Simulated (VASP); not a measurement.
These are PBE GGA, VASP's PBE PAW potentials (set 64) (plane waves; VASP) values and carry that method's errors.

VASP ran on this input.

File KPOINTS:
```
kpoints
0
gamma
  6 6 1
0 0 0
```

**POSCAR**
```
C, (111) planes slid
1
    2.5222500000     0.0000000000     0.0000000000
   -1.2611250000     2.1843320000     0.0000000000
    1.2611250000     0.7281110000    12.3564500000
C
12
Direct
 -0.0000670000  -0.0000330000   0.0001000000
 -0.0834000000  -0.0417000000   0.1251000000
  0.5554890000   0.2777440000   0.1667670000
  0.4721560000   0.2360780000   0.2917670000
  0.1110440000   0.5555220000   0.3334330000
  0.0277110000   0.5138560000   0.4584330000
  0.6666000000   0.8333000000   0.5001000000
 -0.4167330000  -0.2083670000   0.6251000000
  0.2221560000   0.1110780000   0.6667670000
  0.1388220000   0.0694110000   0.7917670000
 -0.2222890000   0.3888560000   0.8334330000
 -0.3056220000   0.3471890000   0.9584330000
```

### INCAR
```
SYSTEM = C, (111) planes slid
PREC = Normal
ENCUT = 450
EDIFF = 1E-5
NELM = 100
ALGO = Normal
LREAL = Auto
LASPH = .TRUE.
ISMEAR = 0
SIGMA = 0.05
GGA = PE
LWAVE = .TRUE.
LCHARG = .FALSE.
NELMIN = 4
SYMPREC = 1E-4
IBRION = 2
ISIF = 2
NSW = 40
EDIFFG = -0.03
```

POTCAR, in this order: C (PBE.64 set). Program: vasp_std.

Task: What will the output report for the number of irreducible k-points (NKPTS), largest plane-wave count, number of space-group operations, FFT grid (NGX, NGY, NGZ)?

Result: 
The number of irreducible k-points (NKPTS) is 13. The largest plane-wave count comes out as 1500. The number of space-group operations is 12 and the FFT grid (NGX, NGY, NGZ) comes out as 14 × 14 × 70.

The cell is a supercell, built from C (diamond).
